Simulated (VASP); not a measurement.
# LaGaSe3 (Pm-3m) in VASP: single point with PBEsol

Aim: the single point of LaGaSe3 with PBEsol.

Everything below comes from runs of VASP 6.6.1. Logs are shortened: lines on timing, memory, paths and dates and some standing lists are left out, and cuts for length are marked.

### Step 1. The cell of the first run

Symmetry: Pm-3m, No. 221, cubic system. The conventional cell has a = 4.927 Å, b = 4.927 Å, c = 4.927 Å, α = 90.00°, β = 90.00°, γ = 90.00°. Within 4.6 Å of La (site symmetry m-3m) lie 12 Se at 3.48 Å and 8 Ga at 4.27 Å. Within 3.3 Å of Ga (site symmetry m-3m) lie 6 Se at 2.46 Å. Se (site symmetry 4/mmm) has 2 Ga at 2.46 Å within 3.3 Å.

### Step 2. Single point, PBEsol

INCAR reads:

```
PREC = Accurate
ENCUT = 500
EDIFF = 1E-6
ISMEAR = 0
SIGMA = 0.02
LREAL = F
LASPH = T
NELM = 200
ALGO = Normal
ISIF = 2
LWAVE = F
LCHARG = F
GGA = PS
NBANDS = 29
GGA_COMPAT = F
LMAXMIX = 6
```

KPOINTS reads:

```
Automatic mesh
0
Gamma
  5 5 5
```

POSCAR reads:

```
LaGaSe3
1.0
    4.9269972441      0.0000000000      0.0000000000
    0.0000000000      4.9269972441      0.0000000000
    0.0000000000      0.0000000000      4.9269972441
La Ga Se
1 1 3
Direct
    0.0000000000      0.0000000000      0.0000000000
    0.5000000000      0.5000000000      0.5000000000
    0.5000000000      0.5000000000      0.0000000000
    0.0000000000      0.5000000000      0.5000000000
    0.5000000000      0.0000000000      0.5000000000
```

Potentials or basis: VASP PAW PBE potentials, release 64 (La, Ga_d, Se).

Launch:

```
$ cat potpaw_PBE.64/La/POTCAR potpaw_PBE.64/Ga_d/POTCAR potpaw_PBE.64/Se/POTCAR > POTCAR
$ mpirun -np 1 vasp_std > vasp.out
```

OUTCAR:

```text
PREC = Accurate
   ENCUT = 500
   EDIFF = 1E-6
   ISMEAR = 0
   LREAL = F
   LASPH = T
   NELM = 200
   ISIF = 2
   GGA = PS

 ion  position               nearest neighbor table
   1  0.000  0.000  0.000-
   2  0.500  0.500  0.500-   3 2.46   4 2.46   5 2.46   3 2.46   5 2.46   4 2.46
   3  0.500  0.500  0.000-   2 2.46   2 2.46
   4  0.000  0.500  0.500-   2 2.46   2 2.46
   5  0.500  0.000  0.500-   2 2.46   2 2.46

  LATTYP: Found a simple cubic cell.
 ALAT       =     4.9269972441

  Lattice vectors:

 A1 = (   4.9269972441,   0.0000000000,   0.0000000000)
 A2 = (   0.0000000000,   4.9269972441,   0.0000000000)
 A3 = (   0.0000000000,   0.0000000000,   4.9269972441)

Analysis of symmetry for initial positions (statically):
=====================================================================
 Subroutine PRICEL returns:
 Original cell was already a primitive cell.

 Routine SETGRP: Setting up the symmetry group for a
 simple cubic supercell.

 Subroutine GETGRP returns: Found 48 space group operations
 (whereof 48 operations were pure point group operations)
 out of a pool of 48 trial point group operations.

The static configuration has the point symmetry O_h .

Analysis of symmetry for dynamics (positions and initial velocities):
=====================================================================
 Subroutine PRICEL returns:
 Original cell was already a primitive cell.

 Routine SETGRP: Setting up the symmetry group for a
 simple cubic supercell.

 Subroutine GETGRP returns: Found 48 space group operations
 (whereof 48 operations were pure point group operations)
 out of a pool of 48 trial point group operations.

The dynamic configuration has the point symmetry O_h .

 Subroutine INISYM returns: Found 48 space group operations
 (whereof 48 operations are pure point group operations),
 and found     1 'primitive' translations

----------------------------------------------------------------------------------------

                                     Primitive cell

  volume of cell :     119.6043

  direct lattice vectors                    reciprocal lattice vectors
     4.926997244  0.000000000  0.000000000     0.202963377  0.000000000  0.000000000
     0.000000000  4.926997244  0.000000000     0.000000000  0.202963377  0.000000000
     0.000000000  0.000000000  4.926997244     0.000000000  0.000000000  0.202963377

  length of vectors
     4.926997244  4.926997244  4.926997244     0.202963377  0.202963377  0.202963377

  position of ions in fractional coordinates (direct lattice)
     0.000000000  0.000000000  0.000000000
     0.500000000  0.500000000  0.500000000
     0.500000000  0.500000000  0.000000000
     0.000000000  0.500000000  0.500000000
     0.500000000  0.000000000  0.500000000

  ion indices of the primitive-cell ions
   primitive index   ion index
                 1           1
                 2           2
                 3           3
                 4           4
                 5           5

----------------------------------------------------------------------------------------

 KPOINTS: Automatic mesh

Automatic generation of k-mesh.
 Grid dimensions read from file:
 generate k-points for:    5    5    5

 Generating k-lattice:

  Cartesian coordinates                     Fractional coordinates (reciprocal lattice)
     0.040592675  0.000000000  0.000000000     0.200000000  0.000000000  0.000000000
     0.000000000  0.040592675  0.000000000     0.000000000  0.200000000  0.000000000
     0.000000000  0.000000000  0.040592675     0.000000000  0.000000000  0.200000000

  Length of vectors
     0.040592675  0.040592675  0.040592675

  Shift w.r.t. Gamma in fractional coordinates (k-lattice)
     0.000000000  0.000000000  0.000000000

 Subroutine IBZKPT returns following result:
 ===========================================

 Found     10 irreducible k-points:

 Following reciprocal coordinates:
            Coordinates               Weight
  0.000000  0.000000  0.000000      1.000000
  0.200000  0.000000  0.000000      6.000000
  0.400000  0.000000  0.000000      6.000000
  0.200000  0.200000  0.000000     12.000000
  0.400000  0.200000  0.000000     24.000000
  0.400000  0.400000  0.000000     12.000000
  0.200000  0.200000  0.200000      8.000000
  0.400000  0.200000  0.200000     24.000000
  0.400000  0.400000  0.200000     24.000000
  0.400000  0.400000  0.400000      8.000000
   k-points           NKPTS =     10   k-points in BZ     NKDIM =     10   number of bands    NBANDS=     29
   number of dos      NEDOS =    301   number of ions     NIONS =      5
   total plane-waves  NPLWV =  46656
   dimension x,y,z NGX =    36 NGY =   36 NGZ =   36
   dimension x,y,z NGXF=    72 NGYF=   72 NGZF=   72
   ions per type =               1   1   3
   NGX,Y,Z   is equivalent  to a cutoff of  12.15, 12.15, 12.15 a.u.
   NGXF,Y,Z  is equivalent  to a cutoff of  24.29, 24.29, 24.29 a.u.
 SYSTEM =  unknown system
   PREC   = accura    normal or accurate (medium, high low for compatibility)
   ISTART =      0    job   : 0-new  1-cont  2-samecut
   ICHARG =      2    charge: 1-file 2-atom 10-const
   ISPIN  =      1    spin polarized calculation?
   LNONCOLLINEAR =      F non collinear calculations
   LSORBIT =      F    spin-orbit coupling
   LASPH  =      T    aspherical Exc in radial PAW
   ENCUT  =  500.0 eV  36.75 Ry    6.06 a.u.   8.98  8.98  8.98*2*pi/ulx,y,z
   NELM   =    200;   NELMIN=  2; NELMDL= -5     # of ELM steps
   EDIFF  = 0.1E-05   stopping-criterion for ELM
   LREAL  =      F    real-space projection
   EDIFFG = 0.1E-04   stopping-criterion for IOM
   NSW    =      0    number of steps for IOM
   IBRION =     -1    ionic relax: 0-MD 1-quasi-New 2-CG
   NFREE  =      0    steps in history (QN), initial steepest desc. (CG)
   ISIF   =      2    stress and relaxation
   ISYM   =      2    0-nonsym 1-usesym 2-fastsym
   POTIM  = 0.5000    time-step for ionic-motion
   TEBEG  =    0.0;   TEEND  =   0.0 temperature during run
   PSTRESS=    0.0 pullay stress
   NELECT =      42.0000    total number of electrons
   NUPDOWN=      -1.0000    fix difference up-down
   EMIN   =  10.00;   EMAX   =-10.00  energy-range for DOS
   EFERMI =   0.00;   METHOD = LEGACY
   ISMEAR =     0;   SIGMA  =   0.02  broadening in eV -4-tet -1-fermi 0-gaus
   EFERMI_NEDOS =   21; number of points for ismear=-14 and -15
   IALGO  =     38    algorithm
   IMIX   =      4    mixing-type and parameters
     AMIX     =   0.40;   BMIX     =  1.00
     AMIX_MAG =   1.60;   BMIX_MAG =  1.00
  volume/ion in A,a.u.               =      23.92       161.43
  Fermi-wavevector in a.u.,A,eV,Ry     =   1.154983  2.182601 18.149979  1.333986
  Thomas-Fermi vector in A             =   2.291615
   LORBIT       =      0    0 simple, 1 ext, 2 COOP (PROOUT), +10 PAW based schemes
   GGA     = PS    functional components
   LHFCALC =     F    Hartree Fock is set to
   AEXX    =    0.0000 exact exchange contribution
   IVDW    =     0    specifies the selected vdW correction
   LEPSILON=     F    determine dielectric tensor
   LRPA    =     F    only Hartree local field effects (RPA)
 non-spin polarized calculation
 Gauss-broadening in eV      SIGMA  =   0.02
  energy-cutoff  :      500.00
  volume of cell :      119.60
 maximum number of plane-waves:      3048
 NGX is ok and might be reduce to    36
   NGX = 17   NGY = 17   NGZ = 17

 number of electron      42.0000029 magnetization

 Free energy of the ion-electron system (eV)
  ---------------------------------------------------
  ext. energy  EPLUGINS =         0.00000000
  ---------------------------------------------------
  free energy    TOTEN  =       -24.78718229 eV

  energy without entropy =      -24.78442217  energy(sigma->0) =      -24.78580223

 E-fermi :   5.5249     XC(G=0): -10.1657

 val. band max:        5.5205374865   @ k =   0.4000   0.4000   0.2000
 cond. band min:       5.5864351441   @ k =   0.2000   0.2000   0.2000
 fundamental gap:      0.0658976575
 Fermi energy:         5.5249342308

 k-point     1 :       0.0000    0.0000    0.0000
  band No.  band energies     occupation
      1     -27.7721      2.00000
      2     -11.3502      2.00000
      3     -11.3502      2.00000
      4     -11.3502      2.00000
      5      -9.4274      2.00000
      6      -9.4274      2.00000
[... 21 lines left out ...]
     28       7.1582      0.00000
     29       7.2293      0.00000

 k-point     2 :       0.2000    0.0000    0.0000
  band No.  band energies     occupation
      1     -27.7715      2.00000
      2     -11.4017      2.00000
      3     -11.3469      2.00000
      4     -11.3469      2.00000
      5      -9.4265      2.00000
      6      -9.3947      2.00000
[... 21 lines left out ...]
     28       7.1985      0.00000
     29       7.2435      0.00000

 k-point     3 :       0.4000    0.0000    0.0000
  band No.  band energies     occupation
      1     -27.7703      2.00000
      2     -11.4798      2.00000
      3     -11.3415      2.00000
      4     -11.3415      2.00000
      5      -9.4252      2.00000
      6      -9.3456      2.00000
[... 21 lines left out ...]
     28       7.1992      0.00000
     29       7.1992      0.00000

 k-point     4 :       0.2000    0.2000    0.0000
  band No.  band energies     occupation
      1     -27.7708      2.00000
      2     -11.4039      2.00000
      3     -11.3808      2.00000
      4     -11.3436      2.00000
      5      -9.4122      2.00000
      6      -9.3735      2.00000
[... 149 lines left out ...]
     28       7.2417      0.00000
     29       7.3134      0.00000

 k-point     9 :       0.4000    0.4000    0.2000
  band No.  band energies     occupation
      1     -27.7679      2.00000
      2     -11.4251      2.00000
      3     -11.4173      2.00000
      4     -11.3581      2.00000
      5      -9.3518      2.00000
      6      -9.2719      2.00000
[... 21 lines left out ...]
     28       7.2119      0.00000
     29       7.6237      0.00000

 k-point    10 :       0.4000    0.4000    0.4000
  band No.  band energies     occupation
      1     -27.7668      2.00000
      2     -11.4057      2.00000
      3     -11.3974      2.00000
      4     -11.3974      2.00000
      5      -9.2726      2.00000
      6      -9.2726      2.00000
[... 21 lines left out ...]
     28       7.3887      0.00000
     29       7.8548      0.00000

------------------------ aborting loop because EDIFF is reached ----------------------------------------

  FORCE on cell =-STRESS in cart. coord.  units (eV):
  Direction    XX          YY          ZZ          XY          YZ          ZX
  --------------------------------------------------------------------------------------
  -------------------------------------------------------------------------------------
  Total        0.0720175      0.0720175      0.0720175     -0.0000000     -0.0000000      0.0000000
  in kB        0.9647208      0.9647208      0.9647208     -0.0000000     -0.0000000      0.0000000
  external PRESSURE =       0.9647208 kB  Pullay stress =       0.0000000 kB

 VOLUME and BASIS-vectors are now :
 -----------------------------------------------------------------------------
  energy-cutoff  :      500.00
  volume of cell :      119.60
      direct lattice vectors                 reciprocal lattice vectors
     4.926997244  0.000000000  0.000000000     0.202963377  0.000000000  0.000000000
     0.000000000  4.926997244  0.000000000     0.000000000  0.202963377  0.000000000
     0.000000000  0.000000000  4.926997244     0.000000000  0.000000000  0.202963377

 POSITION                                       TOTAL-FORCE (eV/Angst)
 -----------------------------------------------------------------------------------
      0.00000      0.00000      0.00000         0.000000      0.000000      0.000000
      2.46350      2.46350      2.46350         0.000000      0.000000      0.000000
      2.46350      2.46350      0.00000         0.000000      0.000000      0.000000
      0.00000      2.46350      2.46350         0.000000      0.000000      0.000000
      2.46350      0.00000      2.46350         0.000000      0.000000      0.000000
 -----------------------------------------------------------------------------------
    total drift:                                0.000000      0.000000      0.000000

  FREE ENERGIE OF THE ION-ELECTRON SYSTEM (eV)
  ---------------------------------------------------
  free  energy   TOTEN  =       -24.7871822901 eV

  energy  without entropy=      -24.7844221669  energy(sigma->0) =      -24.78580223
```

It took 34 s on 1 thread of Intel Xeon 8481C, shared host; peak memory 0.23 GiB.

Results:

```
Free energy            : -24.7872 eV
Pressure               : 0.1 GPa
Band gap on the k mesh : zero (bands 21 and 22 overlap by 0.50 eV)
```

Caveat: semilocal functionals underestimate gaps, and a narrow one can read as zero; the PAW data sets were made with another functional, which shifts forces and pressure a little; spin-orbit coupling is left out, which moves the levels of the heavy elements.

The gap in the log of VASP goes by the Fermi energy; the results here count the filled bands.